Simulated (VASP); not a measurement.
All values below come from vdW-DF-cx, VASP's PBE PAW potentials (set 64) (plane waves; VASP).

VASP ran on this input.

**POSCAR**
```
IrO2
1
    4.4966124528    -0.0000000000     0.0000000000
   -0.0000000000     4.4966124528     0.0000000000
    0.0000000000     0.0000000000     3.1780631185
Ir O
2 4
Direct
  1.0000000000   0.0000000000   0.0000000000
  0.5000000000   0.5000000000   0.5000000000
  0.3088136473   0.3088136473   1.0000000000
  0.8088136473   0.1911863527   0.5000000000
  0.1911863527   0.8088136473   0.5000000000
  0.6911863527   0.6911863527   0.0000000000
```

**INCAR**
```
! general
SYSTEM   = IrO2
PREC     = Accurate
ENCUT    = 520
LREAL    = .FALSE.
LASPH    = .TRUE.
ICHARG   = 11

! electronic loop
EDIFF    = 1E-7
NELM     = 100
ALGO     = Normal
LMAXMIX  = 6

! smearing
ISMEAR   = 0
SIGMA    = 0.05

! functional
GGA      = CX
LUSE_VDW = .TRUE.
AGGAC    = 0.0

! output
LWAVE    = .FALSE.
LCHARG   = .FALSE.
LORBIT   = 11
```

KPOINTS:
```
k-points along high-symmetry lines
10
Line-mode
Reciprocal
  0.000000   0.000000   0.000000 ! GAMMA
  0.000000   0.500000   0.000000 ! X

  0.000000   0.500000   0.000000 ! X
  0.500000   0.500000   0.000000 ! M

  0.500000   0.500000   0.000000 ! M
  0.000000   0.000000   0.000000 ! GAMMA

  0.000000   0.000000   0.000000 ! GAMMA
  0.000000   0.000000   0.500000 ! Z

  0.000000   0.000000   0.500000 ! Z
  0.000000   0.500000   0.500000 ! R

  0.000000   0.500000   0.500000 ! R
  0.500000   0.500000   0.500000 ! A

  0.500000   0.500000   0.500000 ! A
  0.000000   0.000000   0.500000 ! Z

  0.000000   0.500000   0.000000 ! X
  0.000000   0.500000   0.500000 ! R

  0.500000   0.500000   0.000000 ! M
  0.500000   0.500000   0.500000 ! A
```

POTCAR, in this order: Ir O (PBE.64 set). Program: vasp_std. Read from the step before: CHGCAR.

Output of the run:

OSZICAR:
```
       N       E                     dE             d eps       ncg     rms          rms(c)
DAV:   1     0.467679284581E+03    0.46768E+03   -0.21674E+04  4500   0.168E+03
DAV:   2     0.162805357128E+02   -0.45140E+03   -0.44221E+03  4708   0.468E+02
DAV:   3    -0.303606482224E+02   -0.46641E+02   -0.44847E+02  6166   0.149E+02
DAV:   4    -0.320070451356E+02   -0.16464E+01   -0.16295E+01  5333   0.291E+01
DAV:   5    -0.320603983710E+02   -0.53353E-01   -0.53180E-01  6333   0.470E+00
DAV:   6    -0.320614502568E+02   -0.10519E-02   -0.10517E-02  5783   0.592E-01
DAV:   7    -0.320614750790E+02   -0.24822E-04   -0.24820E-04  6586   0.828E-02
DAV:   8    -0.320614756205E+02   -0.54154E-06   -0.54126E-06  5617   0.960E-03
DAV:   9    -0.320614756407E+02   -0.20129E-07   -0.20736E-07  4529   0.149E-03
   1 F= -.32061476E+02 E0= -.32060002E+02  d E =-.294670E-02
```

**OUTCAR**
```
 val. band max:        6.1034268642   @ k =   0.2778   0.5000   0.5000

 cond. band min:       6.1277572538   @ k =   0.3889   0.3889   0.5000



 k-point     1 :       0.0000    0.0000    0.0000
  band No.  band energies     occupation
      1     -15.1152      2.00000
      2     -13.8946      2.00000
      3     -12.8103      2.00000
      4     -12.8103      2.00000
      5      -3.7953      2.00000
      6      -3.5500      2.00000
      7      -1.9490      2.00000
      8      -1.9490      2.00000
      9      -1.8614      2.00000
     10       0.8368      2.00000
     11       1.1447      2.00000
     12       1.1447      2.00000
     13       2.4457      2.00000
     14       3.1330      2.00000
     15       3.1330      2.00000
     16       3.4262      2.00000
     17       3.5692      2.00000
     18       3.5692      2.00000
     19       3.6607      2.00000
     20       3.7263      2.00000
     21       3.8259      2.00000
     22       6.7526      0.00000
     23       7.2400      0.00000
     24      10.1379      0.00000
     25      10.1434      0.00000

 k-point     2 :       0.0000    0.0556    0.0000
  band No.  band energies     occupation
      1     -15.1031      2.00000
      2     -13.8928      2.00000
      3     -12.8275      2.00000
      4     -12.8180      2.00000
      5      -3.7630      2.00000
      6      -3.5258      2.00000
      7      -1.9463      2.00000
      8      -1.9447      2.00000
      9      -1.8403      2.00000
     10       0.8236      2.00000
     11       1.0868      2.00000
     12       1.1061      2.00000
     13       2.3698      2.00000
     14       2.9886      2.00000
     15       3.0661      2.00000
     16       3.4786      2.00000
     17       3.5996      2.00000
     18       3.6432      2.00000
     19       3.7096      2.00000
     20       3.7617      2.00000
     21       3.8889      2.00000
     22       6.8087      0.00000
     23       7.2151      0.00000
     24      10.1226      0.00000
...
```

The density is held fixed in this step, so its total energy and stress have no physical meaning. Unless said otherwise, spin-orbit coupling is left out, though it shifts the bands of the heavy elements here.

The compound is IrO2 in the rutile structure. It was relaxed first.
